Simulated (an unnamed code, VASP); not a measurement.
Be2CdS2: VASP beside the unnamed code

The input INCAR:

```
SYSTEM = Be2CdS2
ALGO     = Normal         ! electronic algorithm
EDIFF    = 1E-6           ! SCF threshold, eV
EDIFFG   = -0.04          ! ionic threshold
ENCUT    = 600            ! plane-wave cutoff, eV
GGA      = PE             ! functional
IBRION   = 2              ! ionic algorithm
ISIF     = 3              ! what is computed and relaxed
ISMEAR   = 0              ! smearing method
LASPH    = .True.         ! aspherical terms in the spheres
LCHARG   = .False.        ! write CHGCAR
LREAL    = .False.        ! projectors in reciprocal space
LWAVE    = .False.        ! write WAVECAR
NELM     = 80             ! most SCF steps
NSW      = 90             ! ionic steps
PREC     = Accurate       ! precision mode
SIGMA    = 0.1            ! smearing width, eV
```

Contents of KPOINTS:

```
k-points
0
Gamma
  6 6 2
  0 0 0
```

POSCAR

```
Be2CdS2
1.0
    3.7726590800      0.0000000000      0.0000000000
   -1.8863295400      3.2672186100      0.0000000000
    0.0000000000      0.0000000000      8.1387649700
Be Cd S
2 1 2
Direct
    0.3333333300      0.6666666700      0.5000000000
    0.6666666700      0.3333333300      0.5000000000
    0.0000000000      0.0000000000      0.5000000000
    0.0000000000      0.0000000000      0.2458525400
    0.0000000000      0.0000000000      0.7541474600
```

Input for the unnamed code:

```yaml
crystal:
  lattice:
    - [3.77265908, 0.0, 0.0]
    - [-1.88632954, 3.26721861, 0.0]
    - [0.0, 0.0, 8.13876497]
  atoms:
    - { symbol: Be, position: [0.33333333, 0.66666667, 0.5] }
    - { symbol: Be, position: [0.66666667, 0.33333333, 0.5] }
    - { symbol: Cd, position: [0.0, 0.0, 0.5] }
    - { symbol: S, position: [0.0, 0.0, 0.24585254] }
    - { symbol: S, position: [0.0, 0.0, 0.75414746] }
basis:
  ecutwfc: 420
kpoints:
  mp_grid: { grid: [6, 6, 2] }
hamiltonian:
  xc: pbe
scf:
  occupations: { method: gaussian, width: 0.1 }
  lower_state_search: "off"
output:
  forces: true
  stress: true
  eigenvalues: true
relax:
  adjacent_minimum: "off"
  f_tol: 0.04
  max_steps: 70
  cell: { stress_tol: 0.4 }
```

Alike in both runs: task relaxation of cell and atoms; functional PBE; k mesh 6 × 6 × 2; occupations gaussian, width 0.1 eV; no spin polarisation.

|  | VASP | unnamed code |
| --- | --- | --- |
| version | VASP 6.6.1 | unnamed code |
| potentials or method | VASP PAW PBE potentials, release 64 (Be, Cd, S) | scalar-relativistic, plane waves, PAW |
| plane-wave cutoff (eV) | 600 | 420 |
| valence electrons in the cell | 28 | 36 |

VASP gave:

```
gap on the k mesh at the Fermi level, each at its own relaxed structure (eV) : none
relaxed volume (Å³/atom)                                                     : 26.54
relaxed cell length with the largest relative difference (Å)                 : 8.696
energy change over the relaxation (meV/atom)                                 : -528
```

**Question.** Which values does the unnamed code return?

**Answer.** gap on the k mesh at the Fermi level, each at its own relaxed structure (eV): none; relaxed volume (Å³/atom): 23.39; relaxed cell length with the largest relative difference (Å): 7.773; energy change over the relaxation (meV/atom): -913.

A gap of «none» marks a metal or a gap that the smearing closes. One of these differences is far larger than is usual between the two programs; its cause wasn't traced. The two sets of potentials don't hold the same shells in valence.

Caveats: the k mesh is coarse (spacing up to 0.39 Å⁻¹), so the values aren't converged; the volume moved by over 15 % (VASP).

Run times:

|  | VASP | unnamed code |
| --- | --- | --- |
| wall time | not given | 111 s |
| run on | 1 core | 1 thread |
| processor | Intel Xeon Platinum 8259CL (Skylake/Cascade Lake) | AMD EPYC (Zen 3) |
| launch command | `mpirun -np 1 vasp_std > vasp.out` | `dft run input.yaml --threads 1 --pin off --max-ram 2560MiB --backend cpu --events-out ev --progress --plain --runs-dir out` |

Each run was timed once on a host shared with other jobs, which can slow it. The unnamed code's time covers its whole relaxation, of 19 steps. The unnamed code was a development build.
